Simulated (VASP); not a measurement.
Method: PBE GGA with D3 dispersion (Becke-Johnson damping), VASP's PBE PAW potentials (set 64) (plane waves; VASP).

VASP input:

**INCAR**
```
ALGO = Normal
DIPOL = 0.5 0.5 0.5
EDIFF = 1E-5
EDIFFG = -0.03
ENCUT = 350
GGA = PE
IBRION = 2
IDIPOL = 3
ISIF = 2
ISMEAR = 0
IVDW = 12
LASPH = .True.
LCHARG = .False.
LDIPOL = .True.
LMAXMIX = 4
LREAL = Auto
LWAVE = .True.
NELM = 100
NELMIN = 4
NSW = 70
PREC = Normal
SIGMA = 0.05
SYMPREC = 1E-4
SYSTEM = MoTe2 slab of MoTe2/Bi
```

### POSCAR
```
MoTe2 slab of MoTe2/Bi
1
    9.3130440000     0.0000000000     0.0000000000
   -4.6565220000     8.0653330000     0.0000000000
    0.0000000000     0.0000000000    18.6016800000
Te Mo
14 7
Direct
  0.1904760000   0.2380950000   0.5968110000
  0.1904760000   0.2380950000   0.4031890000
  0.3333330000   0.6666670000   0.5968110000
  0.3333330000   0.6666670000   0.4031890000
  0.4761900000   0.0952380000   0.5968110000
  0.4761900000   0.0952380000   0.4031890000
  0.6190480000   0.5238100000   0.5968110000
  0.6190480000   0.5238100000   0.4031890000
  0.7619050000   0.9523810000   0.5968110000
  0.7619050000   0.9523810000   0.4031890000
  0.9047620000   0.3809520000   0.5968110000
  0.9047620000   0.3809520000   0.4031890000
  0.0476190000   0.8095240000   0.5968110000
  0.0476190000   0.8095240000   0.4031890000
  0.2380950000   0.0476190000   0.5000000000
  0.3809520000   0.4761900000   0.5000000000
  0.5238100000   0.9047620000   0.5000000000
  0.6666670000   0.3333330000   0.5000000000
  0.8095240000   0.7619050000   0.5000000000
  0.9523810000   0.1904760000   0.5000000000
  0.0952380000   0.6190480000   0.5000000000
```

KPOINTS:
```
K-points
0
G
 3 3 1
0 0 0
```

POTCAR, in this order: Te Mo (PBE.64 set). Program: vasp_std.

What VASP printed:

### OSZICAR
```
       N       E                     dE             d eps       ncg     rms          rms(c)
DAV:   1     0.759743143324E+03    0.75974E+03   -0.34028E+04   450   0.918E+02
DAV:   2    -0.247639854012E+02   -0.78451E+03   -0.76455E+03   652   0.198E+02
DAV:   3    -0.125506371231E+03   -0.10074E+03   -0.99501E+02   556   0.760E+01
DAV:   4    -0.130886054201E+03   -0.53797E+01   -0.53508E+01   700   0.188E+01
DAV:   5    -0.131051156500E+03   -0.16510E+00   -0.16463E+00   716   0.353E+00    0.420E+01
DAV:   6    -0.128076848696E+03    0.29743E+01   -0.27465E+01   652   0.126E+01    0.182E+01
DAV:   7    -0.127953092547E+03    0.12376E+00   -0.31621E+01   582   0.142E+01    0.139E+01
DAV:   8    -0.126307642320E+03    0.16455E+01   -0.59206E+00   620   0.628E+00    0.559E+00
DAV:   9    -0.126200575742E+03    0.10707E+00   -0.20438E+00   665   0.347E+00    0.172E+00
DAV:  10    -0.126180172203E+03    0.20404E-01   -0.15117E-01   628   0.106E+00    0.551E-01
DAV:  11    -0.126177093300E+03    0.30789E-02   -0.33973E-02   620   0.516E-01    0.559E-01
DAV:  12    -0.126173978613E+03    0.31147E-02   -0.16315E-02   604   0.339E-01    0.232E-01
DAV:  13    -0.126173711070E+03    0.26754E-03   -0.12452E-03   604   0.964E-02    0.753E-02
DAV:  14    -0.126173780887E+03   -0.69817E-04   -0.21408E-03   524   0.897E-02    0.494E-02
DAV:  15    -0.126174046881E+03   -0.26599E-03   -0.43558E-04   684   0.435E-02    0.956E-02
DAV:  16    -0.126174297884E+03   -0.25100E-03   -0.47832E-05   444   0.191E-02    0.785E-02
DAV:  17    -0.126174457125E+03   -0.15924E-03   -0.10371E-04   476   0.201E-02    0.206E-02
DAV:  18    -0.126174583661E+03   -0.12654E-03   -0.49006E-05   492   0.148E-02    0.858E-03
DAV:  19    -0.126174727576E+03   -0.14392E-03   -0.15987E-05   396   0.809E-03    0.229E-02
DAV:  20    -0.126174845527E+03   -0.11795E-03   -0.46216E-06   356   0.398E-03    0.125E-02
DAV:  21    -0.126174913564E+03   -0.68037E-04   -0.59552E-06   358   0.400E-03    0.302E-03
DAV:  22    -0.126174930060E+03   -0.16496E-04   -0.22615E-06   291   0.316E-03    0.765E-04
DAV:  23    -0.126174931719E+03   -0.16591E-05   -0.72664E-07   291   0.211E-03
   1 F= -.13456219E+03 E0= -.13456219E+03  d E =-.134562E+03
       N       E                     dE             d eps       ncg     rms          rms(c)
DAV:   1    -0.126185951335E+03   -0.11021E-01   -0.12327E-01   483   0.916E-01    0.327E-01
DAV:   2    -0.126186399954E+03   -0.44862E-03   -0.67586E-03   521   0.220E-01    0.164E-01
DAV:   3    -0.126186385519E+03    0.14435E-04   -0.23618E-04   614   0.457E-02    0.118E-01
DAV:   4    -0.126186384681E+03    0.83797E-06   -0.23930E-04   633   0.363E-02    0.440E-02
DAV:   5    -0.126186356050E+03    0.28631E-04   -0.22957E-04   537   0.370E-02    0.181E-02
DAV:   6    -0.126186354802E+03    0.12471E-05   -0.10392E-05   243   0.105E-02
   2 F= -.13456560E+03 E0= -.13456560E+03  d E =-.340772E-02
       N       E                     dE             d eps       ncg     rms          rms(c)
DAV:   1    -0.126191251286E+03   -0.48952E-02   -0.37773E-02   486   0.506E-01    0.183E-01
DAV:   2    -0.126191384880E+03   -0.13359E-03   -0.20790E-03   521   0.122E-01    0.873E-02
DAV:   3    -0.126191376717E+03    0.81633E-05   -0.72883E-05   499   0.259E-02    0.620E-02
DAV:   4    -0.126191368298E+03    0.84192E-05   -0.55612E-05   443   0.189E-02
   3 F= -.13456619E+03 E0= -.13456619E+03  d E =-.399908E-02
```

**OUTCAR**
```
------------------------ aborting loop because EDIFF is reached ----------------------------------------
 Edisp (eV)   -8.37482
  FORCE on cell =-STRESS in cart. coord.  units (eV):
  Direction    XX          YY          ZZ          XY          YZ          ZX
  --------------------------------------------------------------------------------------
  Total      -3.44551    -3.44551    -0.67476     0.00000     0.00000     0.00000
  in kB      -3.95092    -3.95092    -0.77374     0.00000     0.00000     0.00000
  external pressure =       -2.89 kB  Pullay stress =        0.00 kB
  volume of cell :     1397.22
      direct lattice vectors                 reciprocal lattice vectors
     9.313044000  0.000000000  0.000000000     0.107376278  0.061993721  0.000000000
    -4.656522000  8.065333000  0.000000000     0.000000000  0.123987441  0.000000000
     0.000000000  0.000000000 18.601680000     0.000000000  0.000000000  0.053758585
 POSITION                                       TOTAL-FORCE (eV/Angst)
 -----------------------------------------------------------------------------------
      0.66522      1.92032     11.10813         0.000000     -0.000000      0.012078
      0.66522      1.92032      7.49355         0.000000      0.000000     -0.012078
     -0.00000      5.37689     11.10813        -0.000000      0.000000      0.012078
     -0.00000      5.37689      7.49355        -0.000000      0.000000     -0.012078
      3.99130      0.76813     11.10813        -0.000000      0.000000      0.012078
      3.99130      0.76813      7.49355         0.000000      0.000000     -0.012078
      3.32609      4.22470     11.10813         0.000000     -0.000000      0.012078
      3.32609      4.22470      7.49355         0.000000     -0.000000     -0.012078
      2.66087      7.68127     11.10813         0.000000      0.000000      0.012078
      2.66087      7.68127      7.49355        -0.000000      0.000000     -0.012078
      6.65218      3.07250     11.10813        -0.000000      0.000000      0.012078
      6.65218      3.07250      7.49355        -0.000000      0.000000     -0.012078
     -3.32609      6.52908     11.10813         0.000000      0.000000      0.012078
     -3.32609      6.52908      7.49355         0.000000     -0.000000     -0.012078
      1.99565      0.38406      9.30084        -0.000000     -0.000000     -0.000000
      1.33043      3.84063      9.30084        -0.000000     -0.000000     -0.000000
      0.66522      7.29721      9.30084        -0.000000     -0.000000     -0.000000
      4.65653      2.68844      9.30084        -0.000000     -0.000000     -0.000000
      3.99131      6.14502      9.30084        -0.000000     -0.000000     -0.000000
      7.98261      1.53625      9.30084        -0.000000     -0.000000     -0.000000
     -1.99565      4.99283      9.30084        -0.000000     -0.000000     -0.000000
 -----------------------------------------------------------------------------------
    total drift:                                0.002501     -0.001414     -0.000001
  FREE ENERGIE OF THE ION-ELECTRON SYSTEM (eV)
  ---------------------------------------------------
  free  energy   TOTEN  =      -134.5661927005 eV

  energy  without entropy=     -134.5661927005  energy(sigma->0) =     -134.56619270

 reached required accuracy - stopping structural energy minimisation
```
(Selected blocks of OUTCAR.)

File CONTCAR:
```
MoTe2 slab of MoTe2/Bi
   1.00000000000000
     9.3130439999999997    0.0000000000000000    0.0000000000000000
    -4.6565219999999998    8.0653330000000008    0.0000000000000000
     0.0000000000000000    0.0000000000000000   18.6016800000000018
  Te              Mo
    14     7
Direct
     0.1904759999999968    0.2380950000000013    0.5971574840010176
     0.1904759999999968    0.2380950000000013    0.4028425159989824
     0.3333330000000032    0.6666669999999968    0.5971574840010176
     0.3333330000000032    0.6666669999999968    0.4028425159989824
     0.4761900000000026    0.0952380000000019    0.5971574840010176
     0.4761900000000026    0.0952380000000019    0.4028425159989824
     0.6190479999999994    0.5238099999999974    0.5971574840010176
     0.6190479999999994    0.5238099999999974    0.4028425159989824
     0.7619049999999987    0.9523810000000026    0.5971574840010176
     0.7619049999999987    0.9523810000000026    0.4028425159989824
     0.9047619999999981    0.3809520000000006    0.5971574840010176
     0.9047619999999981    0.3809520000000006    0.4028425159989824
     0.0476189999999974    0.8095240000000032    0.5971574840010176
     0.0476189999999974    0.8095240000000032    0.4028425159989824
     0.2380950000000013    0.0476189999999974    0.5000000000000000
     0.3809520000000006    0.4761900000000026    0.5000000000000000
     0.5238099999999974    0.9047619999999981    0.5000000000000000
     0.6666669999999968    0.3333330000000032    0.5000000000000000
     0.8095240000000032    0.7619049999999987    0.5000000000000000
     0.9523810000000026    0.1904759999999968    0.5000000000000000
     0.0952380000000019    0.6190479999999994    0.5000000000000000
```

The cell is a single layer of 2H MoTe2 with vacuum, cut for a MoTe2/Bi contact. Its in-plane lattice was held fixed at that of the contact cell and only the atoms were relaxed, so an in-plane stress of about -4 kB is left: the layer is strained, not at its own equilibrium lattice.
